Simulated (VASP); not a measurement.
These are revPBE GGA, VASP's PBE PAW potentials (set 64) (plane waves; VASP 6.6.1) values and carry that method's errors.

The input files of a VASP run:

**POSCAR**
```
Sb
1
    4.0541221489    -2.1785299053     0.0177424143
    4.0541221489     2.1785299053     0.0177424143
    2.8677867348     0.0000000000     3.5997237608
Sb
2
Direct
  0.2316489141   0.2316489141   0.2316489141
  0.7683510859   0.7683510859   0.7683510859
```

### INCAR
```
SYSTEM = Sb
PREC = Accurate
ENCUT = 520
EDIFF = 1E-7
NELM = 100
ALGO = Normal
LREAL = .FALSE.
LASPH = .TRUE.
ISMEAR = 0
SIGMA = 0.05
GGA = RE
LMAXMIX = 4
LWAVE = .FALSE.
LCHARG = .FALSE.
ISIF = 4
IBRION = 2
NSW = 30
EDIFFG = -0.01
```

### KPOINTS
```
Automatic mesh
0
Gamma
7 7 7
0 0 0
```

POTCAR, in this order: Sb (PBE.64 set). Program: vasp_std.

What VASP printed:

**OUTCAR**
```
 ion  position               nearest neighbor table
   1  0.232  0.232  0.232-   2 2.93   2 2.93   2 2.93   2 3.44   2 3.44   2 3.44
   2  0.768  0.768  0.768-   1 2.93   1 2.93   1 2.93   1 3.44   1 3.44   1 3.44
  LATTYP: Found a trigonal (rhomboedric) cell.
 ALAT       =     4.6024139036
 COS(alpha) =     0.5518887761
 Subroutine PRICEL returns:
 Original cell was already a primitive cell.
 Subroutine GETGRP returns: Found 12 space group operations
The static configuration has the point symmetry D_3d.
The dynamic configuration has the point symmetry D_3d.
 Subroutine INISYM returns: Found 12 space group operations
 Subroutine IBZKPT returns following result:
 Found     44 irreducible k-points:

 Following reciprocal coordinates:
            Coordinates               Weight
  0.000000  0.000000  0.000000      1.000000
  0.142857 -0.000000 -0.000000      6.000000
  0.285714 -0.000000  0.000000      6.000000
  0.428571 -0.000000 -0.000000      6.000000
  0.142857  0.142857 -0.000000      6.000000
  0.285714  0.142857 -0.000000     12.000000
  0.428571  0.142857 -0.000000     12.000000
 -0.428571  0.142857  0.000000     12.000000
...
```

File OSZICAR:
```
       N       E                     dE             d eps       ncg     rms          rms(c)
DAV:   1     0.392184610346E+02    0.39218E+02   -0.35898E+03   792   0.864E+02
DAV:   2    -0.595345440283E+01   -0.45172E+02   -0.44048E+02  1093   0.125E+02
DAV:   3    -0.764213808989E+01   -0.16887E+01   -0.16564E+01  1029   0.290E+01
DAV:   4    -0.765845996362E+01   -0.16322E-01   -0.16317E-01   936   0.300E+00
DAV:   5    -0.765859222162E+01   -0.13226E-03   -0.13226E-03   909   0.305E-01    0.294E+00
DAV:   6    -0.766243163626E+01   -0.38394E-02   -0.26264E-03   890   0.479E-01    0.178E+00
DAV:   7    -0.766501215682E+01   -0.25805E-02   -0.70021E-03   801   0.765E-01    0.924E-02
DAV:   8    -0.766523670970E+01   -0.22455E-03   -0.27859E-04   909   0.127E-01    0.248E-02
DAV:   9    -0.766529916557E+01   -0.62456E-04   -0.10081E-04   822   0.748E-02    0.543E-03
DAV:  10    -0.766530144291E+01   -0.22773E-05   -0.63626E-06   988   0.174E-02    0.223E-03
DAV:  11    -0.766530177485E+01   -0.33193E-06   -0.10596E-06   824   0.814E-03    0.187E-03
DAV:  12    -0.766530228373E+01   -0.50889E-06   -0.13684E-07   796   0.264E-03    0.313E-04
DAV:  13    -0.766530226456E+01    0.19174E-07   -0.20466E-08   407   0.110E-03
   1 F= -.76653023E+01 E0= -.76653019E+01  d E =-.766530E+01
       N       E                     dE             d eps       ncg     rms          rms(c)
DAV:   1    -0.766769372974E+01   -0.23914E-02   -0.66268E-02   811   0.156E+00    0.653E-02
DAV:   2    -0.766784030329E+01   -0.14657E-03   -0.16938E-03   850   0.344E-01    0.307E-02
DAV:   3    -0.766782718224E+01    0.13121E-04   -0.46575E-05   926   0.507E-02    0.109E-02
DAV:   4    -0.766782622090E+01    0.96133E-06   -0.65585E-06   850   0.184E-02    0.459E-03
DAV:   5    -0.766782603956E+01    0.18134E-06   -0.69419E-07   821   0.547E-03    0.930E-04
DAV:   6    -0.766782608791E+01   -0.48348E-07   -0.63562E-08   404   0.183E-03
   2 F= -.76678261E+01 E0= -.76678260E+01  d E =-.252382E-02
       N       E                     dE             d eps       ncg     rms          rms(c)
DAV:   1    -0.766852741452E+01   -0.70137E-03   -0.23834E-01   821   0.294E+00    0.117E-01
DAV:   2    -0.766906332662E+01   -0.53591E-03   -0.60288E-03   833   0.652E-01    0.586E-02
DAV:   3    -0.766902677567E+01    0.36551E-04   -0.17344E-04   942   0.984E-02    0.194E-02
DAV:   4    -0.766902711524E+01   -0.33957E-06   -0.20028E-05   845   0.330E-02    0.860E-03
DAV:   5    -0.766902684472E+01    0.27052E-06   -0.24116E-06   826   0.100E-02    0.159E-03
DAV:   6    -0.766902696957E+01   -0.12485E-06   -0.23762E-07   786   0.340E-03    0.542E-04
DAV:   7    -0.766902701999E+01   -0.50420E-07   -0.46652E-08   486   0.173E-03
   3 F= -.76690270E+01 E0= -.76690270E+01  d E =-.372476E-02
       N       E                     dE             d eps       ncg     rms          rms(c)
DAV:   1    -0.766911816921E+01   -0.91200E-04   -0.11531E-02   829   0.647E-01    0.269E-02
DAV:   2    -0.766914707887E+01   -0.28910E-04   -0.29342E-04   850   0.144E-01    0.128E-02
DAV:   3    -0.766914734903E+01   -0.27016E-06   -0.70755E-06   929   0.204E-02    0.464E-03
DAV:   4    -0.766914816244E+01   -0.81341E-06   -0.10683E-06   844   0.750E-03    0.175E-03
DAV:   5    -0.766914825517E+01   -0.92726E-07   -0.10535E-07   440   0.218E-03
   4 F= -.76691483E+01 E0= -.76691482E+01  d E =-.384599E-02
       N       E                     dE             d eps       ncg     rms          rms(c)
DAV:   1    -0.766942623243E+01   -0.27807E-03   -0.85150E-03   819   0.538E-01    0.396E-02
DAV:   2    -0.766940175341E+01    0.24479E-04   -0.22597E-04   833   0.116E-01    0.232E-02
DAV:   3    -0.766938964578E+01    0.12108E-04   -0.77155E-05   979   0.530E-02    0.479E-03
DAV:   4    -0.766939030818E+01   -0.66241E-06   -0.65584E-06   811   0.201E-02    0.287E-03
DAV:   5    -0.766939040092E+01   -0.92743E-07   -0.55308E-07   891   0.562E-03
   5 F= -.76693904E+01 E0= -.76693904E+01  d E =-.242146E-03
       N       E                     dE             d eps       ncg     rms          rms(c)
DAV:   1    -0.766945737323E+01   -0.67065E-04   -0.41939E-03   819   0.377E-01    0.276E-02
DAV:   2    -0.766944567338E+01    0.11700E-04   -0.11037E-04   834   0.814E-02    0.163E-02
DAV:   3    -0.766943985918E+01    0.58142E-05   -0.37562E-05   986   0.371E-02    0.336E-03
DAV:   4    -0.766944020636E+01   -0.34718E-06   -0.32205E-06   810   0.140E-02    0.202E-03
DAV:   5    -0.766944025031E+01   -0.43958E-07   -0.27774E-07   811   0.399E-03
   6 F= -.76694403E+01 E0= -.76694402E+01  d E =-.291995E-03
```

OUTCAR:
```
------------------------ aborting loop because EDIFF is reached ----------------------------------------
  FORCE on cell =-STRESS in cart. coord.  units (eV):
  Direction    XX          YY          ZZ          XY          YZ          ZX
  --------------------------------------------------------------------------------------
  Total        0.3690670      0.3689943      0.3690024     -0.0000000     -0.0000000      0.0000240
  in kB        9.3319652      9.3301270      9.3303308     -0.0000000     -0.0000000      0.0006065
  external PRESSURE =       9.3308077 kB  Pullay stress =       0.0000000 kB
  volume of cell :       63.36
      direct lattice vectors                 reciprocal lattice vectors
     4.013364329 -2.191478666 -0.003631764     0.124495498 -0.228156453 -0.097530442
     4.013364329  2.191478666 -0.003631764     0.124495498  0.228156453 -0.097530442
     2.819977521  0.000000000  3.599640256     0.000251213  0.000000000  0.277608737
 POSITION                                       TOTAL-FORCE (eV/Angst)
 -----------------------------------------------------------------------------------
      2.53078      0.00000      0.83818        -0.001402     -0.000000     -0.000464
      8.31592      0.00000      2.75419         0.001402      0.000000      0.000464
 -----------------------------------------------------------------------------------
    total drift:                               -0.000000      0.000000     -0.000000
  FREE ENERGIE OF THE ION-ELECTRON SYSTEM (eV)
  ---------------------------------------------------
  free  energy   TOTEN  =        -7.6694402503 eV

  energy  without entropy=       -7.6694402364  energy(sigma->0) =       -7.66944024

 reached required accuracy - stopping structural energy minimisation
```
(Selected blocks of OUTCAR.)

### CONTCAR
```
Sb
   1.00000000000000
     4.0133643288284695   -2.1914786658571823   -0.0036317643349850
     4.0133643288284695    2.1914786658571823   -0.0036317643349850
     2.8199775209313360    0.0000000000000000    3.5996402561616292
  Sb
     2
Direct
     0.2333226812469005    0.2333226812469005    0.2333226812537063
     0.7666773187530995    0.7666773187530995    0.7666773187462937
```

**OUTCAR**
```
 val. band max:        6.5469476166   @ k =   0.4286   0.2857   0.2857

 cond. band min:       6.8812043565   @ k =   0.4286  -0.0000  -0.0000


 Fermi energy:         6.7140803082

 k-point     1 :       0.0000    0.0000    0.0000
  band No.  band energies     occupation
      1      -5.5763      2.00000
      2       1.7675      2.00000
      3       4.8550      2.00000
      4       5.0396      2.00000
      5       5.0396      2.00000
      6       8.7973      0.00000
      7       9.3909      0.00000
      8       9.3909      0.00000
      9      11.8828      0.00000

 k-point     2 :       0.1429   -0.0000   -0.0000
  band No.  band energies     occupation
      1      -5.3628      2.00000
      2       0.9692      2.00000
      3       4.8836      2.00000
      4       4.9950      2.00000
      5       5.3320      2.00000
      6       8.6111      0.00000
      7       8.8692      0.00000
      8       8.9167      0.00000
      9      11.3791      0.00000

 k-point     3 :       0.2857   -0.0000    0.0000
  band No.  band energies     occupation
      1      -4.7318      2.00000
      2      -0.6043      2.00000
      3       4.9142      2.00000
      4       4.9296      2.00000
      5       5.7971      2.00000
      6       7.7500      0.00000
      7       7.9013      0.00000
      8       8.0179      0.00000
      9      12.0139      0.00000

 k-point     4 :       0.4286   -0.0000   -0.0000
  band No.  band energies     occupation
      1      -3.7426      2.00000
      2      -2.1770      2.00000
      3       4.9144      2.00000
      4       5.0274      2.00000
      5       6.2453      2.00000
      6       6.8812      0.00000
      7       7.1420      0.00000
      8       7.4116      0.00000
      9      13.5715      0.00000

 k-point     5 :       0.1429    0.1429   -0.0000
  band No.  band energies     occupation
      1      -5.3063      2.00000
      2       0.8992      2.00000
      3       4.3792      2.00000
...
```

Unless said otherwise, spin-orbit coupling is left out, though it shifts the bands of the heavy elements here.

The crystal is Sb in the a7 structure, a semimetal in nature. The valence and conduction band edges printed above are only those on the 7×7×7 mesh, which misses the zone-boundary points L and T, so the space between them is not a true band gap. This cell is one point of a volume scan, at 0.97 of the reference volume. Symmetry was kept, so distortions that lower it aren't found.
